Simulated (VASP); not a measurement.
# LaS in VASP: a series of runs

The runs below take LaS through single point, with r2SCAN.

All numbers are computed with VASP 6.6.1; they aren't measurements. Logs are shortened: lines on timing, memory, paths and dates and some standing lists are left out, and cuts for length are marked.

## (1) The cell of the first run

It takes space group Pm-3m (No. 221, cubic). The conventional cell has a = 3.568 Å, b = 3.568 Å, c = 3.568 Å, α = 90.00°, β = 90.00°, γ = 90.00°. Within 4.1 Å of La (site symmetry m-3m) lie 8 S at 3.09 Å and 6 La at 3.57 Å. Within 4.1 Å of S (site symmetry m-3m) lie 8 La at 3.09 Å and 6 S at 3.57 Å.

## (2) Single point, r2SCAN

The input, POSCAR:

```
LaS
1.0
    3.5675893563      0.0000000000      0.0000000000
    0.0000000000      3.5675893563      0.0000000000
    0.0000000000      0.0000000000      3.5675893563
La S
1 1
Direct
    0.0000000000      0.0000000000      0.0000000000
    0.5000000000      0.5000000000      0.5000000000
```

The input, INCAR.step1:

```
SYSTEM = LaS
ALGO = Normal
EDIFF = 1E-5
ENCUT = 550
GGA = PE
GGA_COMPAT = .FALSE.
ISMEAR = 1
LASPH = .TRUE.
LCHARG = .FALSE.
LMAXMIX = 6
LREAL = .FALSE.
LWAVE = .TRUE.
NBANDS = 16
NELM = 200
PREC = Accurate
SIGMA = 0.1
```

The input, INCAR.step2:

```
SYSTEM = LaS
ALGO = Normal
EDIFF = 1E-6
ENCUT = 550
GGA_COMPAT = .FALSE.
ISIF = 2
ISMEAR = 1
ISTART = 1
LASPH = .TRUE.
LCHARG = .FALSE.
LMAXMIX = 6
LMIXTAU = .TRUE.
LREAL = .FALSE.
LWAVE = .FALSE.
METAGGA = R2SCAN
NBANDS = 16
NELM = 200
PREC = Accurate
SIGMA = 0.1
```

The input, KPOINTS:

```
k-points
0
G
  5 5 5
  0 0 0
```

Potentials or basis: VASP PAW PBE potentials, release 64 (La, S).

Started as:

```console
$ cat potpaw_PBE.64/La/POTCAR potpaw_PBE.64/S/POTCAR > POTCAR
$ cp INCAR.step1 INCAR
$ mpirun -np 1 vasp_std > vasp.out
$ cp INCAR.step2 INCAR
$ mpirun -np 1 vasp_std > vasp.out
```

OUTCAR:

```text
SYSTEM = LaS
   EDIFF = 1E-6
   ENCUT = 550
   ISIF = 2
   ISMEAR = 1
   ISTART = 1
   LASPH = .TRUE.
   LREAL = .FALSE.
   METAGGA = R2SCAN
   NELM = 200
   PREC = Accurate

 ion  position               nearest neighbor table
   1  0.000  0.000  0.000-   2 3.09   2 3.09   2 3.09   2 3.09   2 3.09   2 3.09   2 3.09   2 3.09

   2  0.500  0.500  0.500-   1 3.09   1 3.09   1 3.09   1 3.09   1 3.09   1 3.09   1 3.09   1 3.09

  LATTYP: Found a simple cubic cell.
 ALAT       =     3.5675893563

  Lattice vectors:

 A1 = (   3.5675893563,   0.0000000000,   0.0000000000)
 A2 = (   0.0000000000,   3.5675893563,   0.0000000000)
 A3 = (   0.0000000000,   0.0000000000,   3.5675893563)

Analysis of symmetry for initial positions (statically):
=====================================================================
 Subroutine PRICEL returns:
 Original cell was already a primitive cell.

 Routine SETGRP: Setting up the symmetry group for a
 simple cubic supercell.

 Subroutine GETGRP returns: Found 48 space group operations
 (whereof 48 operations were pure point group operations)
 out of a pool of 48 trial point group operations.

The static configuration has the point symmetry O_h .

Analysis of symmetry for dynamics (positions and initial velocities):
=====================================================================
 Subroutine PRICEL returns:
 Original cell was already a primitive cell.

 Routine SETGRP: Setting up the symmetry group for a
 simple cubic supercell.

 Subroutine GETGRP returns: Found 48 space group operations
 (whereof 48 operations were pure point group operations)
 out of a pool of 48 trial point group operations.

The dynamic configuration has the point symmetry O_h .

 Subroutine INISYM returns: Found 48 space group operations
 (whereof 48 operations are pure point group operations),
 and found     1 'primitive' translations

----------------------------------------------------------------------------------------

                                     Primitive cell

  volume of cell :      45.4072

  direct lattice vectors                    reciprocal lattice vectors
     3.567589356  0.000000000  0.000000000     0.280301318  0.000000000  0.000000000
     0.000000000  3.567589356  0.000000000     0.000000000  0.280301318  0.000000000
     0.000000000  0.000000000  3.567589356     0.000000000  0.000000000  0.280301318

  length of vectors
     3.567589356  3.567589356  3.567589356     0.280301318  0.280301318  0.280301318

  position of ions in fractional coordinates (direct lattice)
     0.000000000  0.000000000  0.000000000
     0.500000000  0.500000000  0.500000000

  ion indices of the primitive-cell ions
   primitive index   ion index
                 1           1
                 2           2

----------------------------------------------------------------------------------------

 KPOINTS: k-points

Automatic generation of k-mesh.
 Grid dimensions read from file:
 generate k-points for:    5    5    5

 Generating k-lattice:

  Cartesian coordinates                     Fractional coordinates (reciprocal lattice)
     0.056060264  0.000000000  0.000000000     0.200000000  0.000000000  0.000000000
     0.000000000  0.056060264  0.000000000     0.000000000  0.200000000  0.000000000
     0.000000000  0.000000000  0.056060264     0.000000000  0.000000000  0.200000000

  Length of vectors
     0.056060264  0.056060264  0.056060264

  Shift w.r.t. Gamma in fractional coordinates (k-lattice)
     0.000000000  0.000000000  0.000000000

 Subroutine IBZKPT returns following result:
 ===========================================

 Found     10 irreducible k-points:

 Following reciprocal coordinates:
            Coordinates               Weight
  0.000000  0.000000  0.000000      1.000000
  0.200000  0.000000  0.000000      6.000000
  0.400000  0.000000  0.000000      6.000000
  0.200000  0.200000  0.000000     12.000000
  0.400000  0.200000  0.000000     24.000000
  0.400000  0.400000  0.000000     12.000000
  0.200000  0.200000  0.200000      8.000000
  0.400000  0.200000  0.200000     24.000000
  0.400000  0.400000  0.200000     24.000000
  0.400000  0.400000  0.400000      8.000000
   k-points           NKPTS =     10   k-points in BZ     NKDIM =     10   number of bands    NBANDS=     16
   number of dos      NEDOS =    301   number of ions     NIONS =      2
   total plane-waves  NPLWV =  21952
   dimension x,y,z NGX =    28 NGY =   28 NGZ =   28
   dimension x,y,z NGXF=    56 NGYF=   56 NGZF=   56
   ions per type =               1   1
   NGX,Y,Z   is equivalent  to a cutoff of  13.05, 13.05, 13.05 a.u.
   NGXF,Y,Z  is equivalent  to a cutoff of  26.10, 26.10, 26.10 a.u.
 SYSTEM =  LaS
   PREC   = accura    normal or accurate (medium, high low for compatibility)
   ISTART =      1    job   : 0-new  1-cont  2-samecut
   ICHARG =      0    charge: 1-file 2-atom 10-const
   ISPIN  =      1    spin polarized calculation?
   LNONCOLLINEAR =      F non collinear calculations
   LSORBIT =      F    spin-orbit coupling
   LASPH  =      T    aspherical Exc in radial PAW
   ENCUT  =  550.0 eV  40.42 Ry    6.36 a.u.   6.82  6.82  6.82*2*pi/ulx,y,z
   NELM   =    200;   NELMIN=  2; NELMDL=  0     # of ELM steps
   EDIFF  = 0.1E-05   stopping-criterion for ELM
   LREAL  =      F    real-space projection
   EDIFFG = 0.1E-04   stopping-criterion for IOM
   NSW    =      0    number of steps for IOM
   IBRION =     -1    ionic relax: 0-MD 1-quasi-New 2-CG
   NFREE  =      0    steps in history (QN), initial steepest desc. (CG)
   ISIF   =      2    stress and relaxation
   ISYM   =      2    0-nonsym 1-usesym 2-fastsym
   POTIM  = 0.5000    time-step for ionic-motion
   TEBEG  =    0.0;   TEEND  =   0.0 temperature during run
   PSTRESS=    0.0 pullay stress
   NELECT =      17.0000    total number of electrons
   NUPDOWN=      -1.0000    fix difference up-down
   EMIN   =  10.00;   EMAX   =-10.00  energy-range for DOS
   EFERMI =   0.00;   METHOD = LEGACY
   ISMEAR =     1;   SIGMA  =   0.10  broadening in eV -4-tet -1-fermi 0-gaus
   EFERMI_NEDOS =   21; number of points for ismear=-14 and -15
   IALGO  =     38    algorithm
   IMIX   =      4    mixing-type and parameters
     AMIX     =   0.40;   BMIX     =  1.00
     AMIX_MAG =   1.60;   BMIX_MAG =  1.00
  volume/ion in A,a.u.               =      22.70       153.21
  Fermi-wavevector in a.u.,A,eV,Ry     =   1.179912  2.229710 18.941926  1.392192
  Thomas-Fermi vector in A             =   2.316214
   LORBIT       =      0    0 simple, 1 ext, 2 COOP (PROOUT), +10 PAW based schemes
   METAGGA = R2SCAN    functional components
   LHFCALC =     F    Hartree Fock is set to
   AEXX    =    0.0000 exact exchange contribution
   IVDW    =     0    specifies the selected vdW correction
   LEPSILON=     F    determine dielectric tensor
   LRPA    =     F    only Hartree local field effects (RPA)
 non-spin polarized calculation
 Methfessel and Paxton  Order N= 1 SIGMA  =   0.10
  energy-cutoff  :      550.00
  volume of cell :       45.41
 maximum number of plane-waves:      1357
 NGX is ok and might be reduce to    28
   NGX = 13   NGY = 13   NGZ = 13

 number of electron      16.9999997 magnetization

 Free energy of the ion-electron system (eV)
  ---------------------------------------------------
  ext. energy  EPLUGINS =         0.00000000
  ---------------------------------------------------
  free energy    TOTEN  =       -41.97679933 eV

  energy without entropy =      -41.97425114  energy(sigma->0) =      -41.97594994

 E-fermi :  10.0975     XC(G=0): -11.1806

 val. band max:       10.0660334551   @ k =   0.4000   0.2000   0.0000
 cond. band min:      10.5780765812   @ k =   0.2000   0.2000   0.0000
 fundamental gap:      0.5120431261
 Fermi energy:        10.0974626406

 k-point     1 :       0.0000    0.0000    0.0000
  band No.  band energies     occupation
      1     -24.3711      2.00000
      2      -7.1712      2.00000
      3      -7.1712      2.00000
      4      -7.1712      2.00000
      5      -4.6049      2.00000
      6       7.3707      2.00000
[... 8 lines left out ...]
     15      12.6572      0.00000
     16      12.6572      0.00000

 k-point     2 :       0.2000    0.0000    0.0000
  band No.  band energies     occupation
      1     -24.3259      2.00000
      2      -7.8709      2.00000
      3      -7.1181      2.00000
      4      -7.1181      2.00000
      5      -3.9979      2.00000
      6       5.8005      2.00000
[... 8 lines left out ...]
     15      12.5292      0.00000
     16      12.5292      0.00000

 k-point     3 :       0.4000    0.0000    0.0000
  band No.  band energies     occupation
      1     -24.2511      2.00000
      2      -8.7013      2.00000
      3      -7.0299      2.00000
      4      -7.0299      2.00000
      5      -3.2142      2.00000
      6       4.1498      2.00000
[... 8 lines left out ...]
     15      12.4977      0.00000
     16      12.4977      0.00000

 k-point     4 :       0.2000    0.2000    0.0000
  band No.  band energies     occupation
      1     -24.2819      2.00000
      2      -7.8964      2.00000
      3      -7.5639      2.00000
      4      -7.0688      2.00000
      5      -3.7098      2.00000
      6       5.4979      2.00000
[... 8 lines left out ...]
     15      12.3536      0.00000
     16      12.5650      0.00000

 k-point     5 :       0.4000    0.2000    0.0000
  band No.  band energies     occupation
      1     -24.2091      2.00000
      2      -8.5277      2.00000
      3      -7.4991      2.00000
      4      -6.9872      2.00000
      5      -3.4076      2.00000
      6       4.6435      2.00000
[... 8 lines left out ...]
     15      12.3721      0.00000
     16      12.5165      0.00000

 k-point     6 :       0.4000    0.4000    0.0000
  band No.  band energies     occupation
      1     -24.1398      2.00000
      2      -8.2357      2.00000
      3      -8.1324      2.00000
      4      -6.9166      2.00000
      5      -3.8164      2.00000
      6       5.4068      2.00000
[... 8 lines left out ...]
     15      12.2822      0.00000
     16      12.4399      0.00000

 k-point     7 :       0.2000    0.2000    0.2000
  band No.  band energies     occupation
      1     -24.2389      2.00000
      2      -7.8644      2.00000
      3      -7.4988      2.00000
      4      -7.4988      2.00000
      5      -3.5829      2.00000
      6       5.9437      2.00000
[... 8 lines left out ...]
     15      12.4240      0.00000
     16      12.7401      0.00000

 k-point     8 :       0.4000    0.2000    0.2000
  band No.  band energies     occupation
      1     -24.1679      2.00000
      2      -8.3773      2.00000
      3      -7.4797      2.00000
      4      -7.3900      2.00000
      5      -3.4927      2.00000
      6       4.9327      2.00000
[... 8 lines left out ...]
     15      12.3999      0.00000
     16      12.6075      0.00000

 k-point     9 :       0.4000    0.4000    0.2000
  band No.  band energies     occupation
      1     -24.0998      2.00000
      2      -8.1320      2.00000
      3      -8.0517      2.00000
      4      -7.3266      2.00000
      5      -3.7006      2.00000
      6       4.8705      2.00000
[... 8 lines left out ...]
     15      12.4125      0.00000
     16      12.6560      0.00000

 k-point    10 :       0.4000    0.4000    0.4000
  band No.  band energies     occupation
      1     -24.0338      2.00000
      2      -7.9652      2.00000
      3      -7.9152      2.00000
      4      -7.9152      2.00000
      5      -3.5065      2.00000
      6       4.1766      2.00000
[... 8 lines left out ...]
     15      12.4071      0.00000
     16      13.7435      0.00000

------------------------ aborting loop because EDIFF is reached ----------------------------------------

  FORCE on cell =-STRESS in cart. coord.  units (eV):
  Direction    XX          YY          ZZ          XY          YZ          ZX
  --------------------------------------------------------------------------------------
  -------------------------------------------------------------------------------------
  Total        0.3204811      0.3204811      0.3204811     -0.0000000      0.0000000     -0.0000000
  in kB       11.3080688     11.3080688     11.3080688     -0.0000000      0.0000000     -0.0000000
  external PRESSURE =      11.3080688 kB  Pullay stress =       0.0000000 kB

 VOLUME and BASIS-vectors are now :
 -----------------------------------------------------------------------------
  energy-cutoff  :      550.00
  volume of cell :       45.41
      direct lattice vectors                 reciprocal lattice vectors
     3.567589356  0.000000000  0.000000000     0.280301318  0.000000000  0.000000000
     0.000000000  3.567589356  0.000000000     0.000000000  0.280301318  0.000000000
     0.000000000  0.000000000  3.567589356     0.000000000  0.000000000  0.280301318

 POSITION                                       TOTAL-FORCE (eV/Angst)
 -----------------------------------------------------------------------------------
      0.00000      0.00000      0.00000         0.000000      0.000000      0.000000
      1.78379      1.78379      1.78379         0.000000      0.000000      0.000000
 -----------------------------------------------------------------------------------
    total drift:                               -0.000000      0.000000      0.000000

  FREE ENERGIE OF THE ION-ELECTRON SYSTEM (eV)
  ---------------------------------------------------
  free  energy   TOTEN  =       -41.9767993308 eV

  energy  without entropy=      -41.9742511438  energy(sigma->0) =      -41.97594994
```

Run time: 52 s. Hardware: 1 thread of Intel Xeon 8481C, shared host; peak memory 0.17 GiB.

What came out:

* Free energy: -41.9768 eV
* Pressure: 1.1 GPa
* Band gap on the k mesh: zero (an odd number of electrons rules out a gap without spin polarisation)

Levels at points of the mesh, in eV from the Fermi level:
```csv
k point,band 5,band 6,band 7,band 8,band 9,band 10,band 11,band 12,band 13,band 14
"(0.00, 0.00, 0.00)",-14.70,-2.73,-2.73,-2.73,-1.66,-1.66,1.94,1.94,1.94,2.25
```

Caveat: the PAW data sets were made with another functional, which shifts forces and pressure a little; spin-orbit coupling is left out, which moves the levels of the heavy elements; an odd number of electrons without spin polarisation forces a metal; a magnetic or distorted state may lie lower.

## (3) Single point, r2SCAN

This run uses another cell than the first one, of 23.40 Å³/atom.

The input, POSCAR:

```
LaS
1.0
    3.6034469284      0.0000000000      0.0000000000
    0.0000000000      3.6034469284      0.0000000000
    0.0000000000      0.0000000000      3.6034469284
La S
1 1
Direct
    0.0000000000      0.0000000000      0.0000000000
    0.5000000000      0.5000000000      0.5000000000
```

The input, INCAR.step1:

```
  PREC = Accurate
  ENCUT = 550
  ISMEAR = 1
  SIGMA = 0.1
  LREAL = False
  LASPH = True
  NELM = 200
  NBANDS = 16
  GGA = PE
  ALGO = Normal
  EDIFF = 1E-5
  LWAVE = True
  LCHARG = False
  GGA_COMPAT = False
  LMAXMIX = 6
```

The input, INCAR.step2:

```
  PREC = Accurate
  ENCUT = 550
  EDIFF = 1E-6
  ISMEAR = 1
  SIGMA = 0.1
  LREAL = False
  LASPH = True
  NELM = 200
  ALGO = Normal
  ISIF = 2
  LWAVE = False
  LCHARG = False
  METAGGA = R2SCAN
  LMIXTAU = True
  NBANDS = 16
  ISTART = 1
  GGA_COMPAT = False
  LMAXMIX = 6
```

The input, KPOINTS:

```
Automatic mesh
0
Gamma
  5 5 5
```

Potentials or basis: VASP PAW PBE potentials, release 64 (La, S).

Started as:

```console
$ cat potpaw_PBE.64/La/POTCAR potpaw_PBE.64/S/POTCAR > POTCAR
$ cp INCAR.step1 INCAR
$ mpirun -np 1 vasp_std > vasp.out
$ cp INCAR.step2 INCAR
$ mpirun -np 1 vasp_std > vasp.out
```

Run time: 63 s. Hardware: 1 thread of Intel Xeon (Emerald Rapids), shared host; peak memory 0.17 GiB.

Results (log left out):

```yaml
Free_energy: -41.9757 eV
Pressure: -1.4 GPa
Band_gap_on_the_k_mesh: zero (an odd number of electrons rules out a gap without spin polarisation)
```

Levels at points of the mesh, in eV from the Fermi level:
| k point | band 5 | band 6 | band 7 | band 8 | band 9 | band 10 | band 11 | band 12 | band 13 | band 14 |
| --- | --- | --- | --- | --- | --- | --- | --- | --- | --- | --- |
| (0.00, 0.00, 0.00) | -14.60 | -2.73 | -2.73 | -2.73 | -1.58 | -1.58 | 1.85 | 1.85 | 1.85 | 2.14 |

Caveat: the PAW data sets were made with another functional, which shifts forces and pressure a little; spin-orbit coupling is left out, which moves the levels of the heavy elements; an odd number of electrons without spin polarisation forces a metal; a magnetic or distorted state may lie lower.

## (4) Single point, r2SCAN

This run uses another cell than the first one, of 22.99 Å³/atom.

The input, POSCAR:

```
LaS
1.0
    3.6122053392      0.0000000000      0.0000000000
    0.0000000000      3.6122053392      0.0000000000
    0.0000000000      0.0000000000      3.5242875868
La S
1 1
Direct
    0.0000000000      0.0000000000      0.0000000000
    0.5000000000      0.5000000000      0.5000000000
```

The input, INCAR.step1:

```
ALGO     = Normal         # electronic algorithm
EDIFF    = 1E-5           # SCF threshold, eV
ENCUT    = 550            # plane-wave cutoff, eV
GGA      = PE             # functional
GGA_COMPAT= False        
ISMEAR   = 1              # smearing method
LASPH    = True           # aspherical terms in the spheres
LCHARG   = False          # write CHGCAR
LMAXMIX  = 6              # l up to which the mixer works
LREAL    = False          # projectors in reciprocal space
LWAVE    = True           # write WAVECAR
NBANDS   = 16             # bands
NELM     = 200            # most SCF steps
PREC     = Accurate       # precision mode
SIGMA    = 0.1            # smearing width, eV
```

The input, INCAR.step2:

```
ALGO     = Normal         # electronic algorithm
EDIFF    = 1E-6           # SCF threshold, eV
ENCUT    = 550            # plane-wave cutoff, eV
GGA_COMPAT= False        
ISIF     = 2              # what is computed and relaxed
ISMEAR   = 1              # smearing method
ISTART   = 1            
LASPH    = True           # aspherical terms in the spheres
LCHARG   = False          # write CHGCAR
LMAXMIX  = 6              # l up to which the mixer works
LMIXTAU  = True         
LREAL    = False          # projectors in reciprocal space
LWAVE    = False          # write WAVECAR
METAGGA  = R2SCAN         # meta-GGA
NBANDS   = 16             # bands
NELM     = 200            # most SCF steps
PREC     = Accurate       # precision mode
SIGMA    = 0.1            # smearing width, eV
```

The input, KPOINTS:

```
k-points
0
Gamma
  5 5 4
```

Started as:

```console
$ cat potpaw_PBE.64/La/POTCAR potpaw_PBE.64/S/POTCAR > POTCAR
$ cp INCAR.step1 INCAR
$ mpirun -np 1 vasp_std > vasp.out
$ cp INCAR.step2 INCAR
$ mpirun -np 1 vasp_std > vasp.out
```

Wall time 62 s (1 thread of Intel Xeon 8481C, shared host); peak memory 0.18 GiB.

It converged, with:

- Free energy: -42.0089 eV
- Pressure: -0.1 GPa
- Band gap on the k mesh: zero (an odd number of electrons rules out a gap without spin polarisation)

Levels at points of the mesh, in eV from the Fermi level:
| k point | band 6 | band 7 | band 8 | band 9 | band 10 | band 11 | band 12 | band 13 |
| --- | --- | --- | --- | --- | --- | --- | --- | --- |
| (0.00, 0.00, 0.00) | -2.93 | -2.93 | -2.72 | -1.77 | -1.76 | 1.74 | 1.74 | 1.78 |
| (0.00, 0.00, 0.50) | -6.32 | -3.73 | -3.73 | -0.52 | 0.99 | 1.57 | 1.74 | 1.74 |

Caveat: the k points lie up to 0.45 Å⁻¹ apart, too coarse for converged energies and pressures of a metal; the PAW data sets were made with another functional, which shifts forces and pressure a little; spin-orbit coupling is left out, which moves the levels of the heavy elements; an odd number of electrons without spin polarisation forces a metal; a magnetic or distorted state may lie lower.

(Continued in part 2 of 2.)

The gap in the log of VASP goes by the Fermi energy; the results here count the filled bands.